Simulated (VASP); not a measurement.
Consider the following.

```yaml
crystal:
  lattice:
    - [-2.60451, 2.60451, 5.91135]
    - [2.60451, -2.60451, 5.91135]
    - [2.60451, 2.60451, -5.91135]
  atoms:
    - { symbol: Hg, position: [0.88752, 0.88752, 0.00000] }
    - { symbol: Hg, position: [0.11248, 0.11248, 0.00000] }
    - { symbol: I, position: [0.65414, 0.65414, 0.00000] }
    - { symbol: I, position: [0.34586, 0.34586, 0.00000] }
```

Method: PBE GGA, VASP's PBE PAW potentials (set 64) (plane waves; VASP). Settings: 400 eV cut-off, Gaussian smearing of 0.050 eV, potentials Hg I.

Without a dispersion term in the relaxation, distances and binding between the weakly bound layers, chains or molecules are unreliable, and so is what depends on them. Unless said otherwise, spin-orbit coupling is left out, though it shifts the bands of the heavy elements here.

What does the run give for the band gap (along the path) with the smallest direct gap where there is one?

```json
{
 "band gap (along the path)": "1.70 eV",
 "smallest direct gap (along the path)": "1.98 eV"
}
```

Total energies compare only between runs with the same potentials, cut-off and functional.

The structure comes from a computed database's HgI entry (I4/mmm); how it stands against other phases isn't given here. It was relaxed first, which changed the volume by +6 %.
